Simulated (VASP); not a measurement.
# CHClF₂: constrained molecular dynamics, by held coordinates

CHClF₂, molecule in box, 5 atoms in the cell. PBE, constrained or biased molecular dynamics; PAW potentials F, C, Cl, H (PBE set).

| Held coordinates | MD steps done | Energy drift (meV/atom/ps) | Spread of the total energy (meV/atom) | Largest error of a constraint | Time (s) |
|---|---|---|---|---|---|
| R 3 5 | 40 | -6.08 | 0.20 | 0.00000500 | 165 |
| R 3 2 | 40 | -17.00 | 0.55 | 0.00000500 | 166 |
| A 5 3 2 | 40 | -28.07 | 0.66 | 0.00000500 | 169 |
| M 3 5 2 | 40 | -8.61 | 0.19 | 0.00000490 | 151 |
| P 3 5 3 2 | 40 | -5.59 | 0.16 | 0.00000480 | 173 |
| W 3 5 1.31 9 14 | 40 | -13.30 | 0.33 | 0.00000500 | 141 |
| cX 3 | 40 | -33.86 | 0.50 | 0.00000490 | 148 |
| X 5 | 40 | -33.22 | 0.59 | 0.00000490 | 158 |
| difference of two bonds | 40 | -8.49 | 0.18 | 0.00000490 | 141 |
| norm of two bonds | 40 | -9.69 | 0.29 | 0.00000500 | 145 |
| coordination number | 40 | -21.53 | 0.50 | 0.00000490 | 170 |

Limits: the run is only 0.04 ps long, so its averages are rough.

## Input of the first row

INCAR:
```
ALGO = Normal ; EDIFF = 1E-5
ENCUT = 400 ; IBRION = 0
ISIF = 2 ; ISMEAR = 0
ISYM = 0 ; LBLUEOUT = True
LCHARG = False ; LREAL = False
LWAVE = False ; MDALGO = 2
NELMIN = 4 ; NSW = 40
POTIM = 1.0 ; PREC = Normal
RANDOM_SEED = 70202 0 0 ; SIGMA = 0.02
SMASS = 0 ; TEBEG = 400
```

KPOINTS:
```
k-points
0
Gamma
  1 1 1
```

ICONST:
```
R 3 5 0
R 3 2 7
A 5 3 2 7
M 3 5 2 7
P 3 5 3 2 7
W 3 5 1.31 9 14 7
cX 3 7
X 5 7
```

POSCAR:
```
HCClF2
1.0
    8.5000000000      0.0000000000      0.0000000000
    0.0000000000      8.0000000000      0.0000000000
    0.0000000000      0.0000000000      8.0000000000
F C Cl H
2 1 1 1
Direct
    0.5437999900      0.4126187500      0.6249500000
    0.6385411800      0.3903937400      0.3750500000
    0.5520941100      0.4865812500      0.4757000000
    0.3614588200      0.5097437400      0.3920625000
    0.6061176400      0.6096062600      0.4878875000
```

Commands:
```
cat potpaw_PBE.64/F/POTCAR potpaw_PBE.64/C/POTCAR potpaw_PBE.64/Cl/POTCAR potpaw_PBE.64/H/POTCAR > POTCAR
mpirun -np 1 vasp_gam > vasp.out
```

ICONST of row 11:
```
R 3 5 0
R 3 2 0
D 1.3 1.3 0
```

VASP 6.6.1 took 165 s on 1 core (Intel Xeon Platinum 8259CL @ 2.50GHz (Skylake/Cascade Lake)), a shared host.
